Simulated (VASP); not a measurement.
Here is the system:

```
ZrN
1.0
    0.00000     2.32476     2.32476
    2.32476     0.00000     2.32476
    2.32476     2.32476     0.00000
Zr N
1 1
Cartesian
  0.00000   0.00000   0.00000
  2.32476   2.32476   2.32476
```

Method: PBE GGA with D3 dispersion (Becke-Johnson damping), VASP's PBE PAW potentials (set 64) (plane waves; VASP 6.6.1). Settings: 520 eV cut-off, 14×14×14 Γ-centred mesh, first-order Methfessel-Paxton smearing of 0.10 eV, potentials Zr_sv N.

**Question.** Give the stress tensor in GPa (positive for a compressed cell).

**Answer.** 
```
-13.40    0.00    0.00
  0.00  -13.40    0.00
  0.00    0.00  -13.40
```
The pressure is its mean diagonal, -13.40 GPa.

The compound is ZrN in the rock salt structure. This cell is one point of a volume scan, at 1.06 of the reference volume. The electron count is odd and the run is not spin-polarised, which forces a metal.
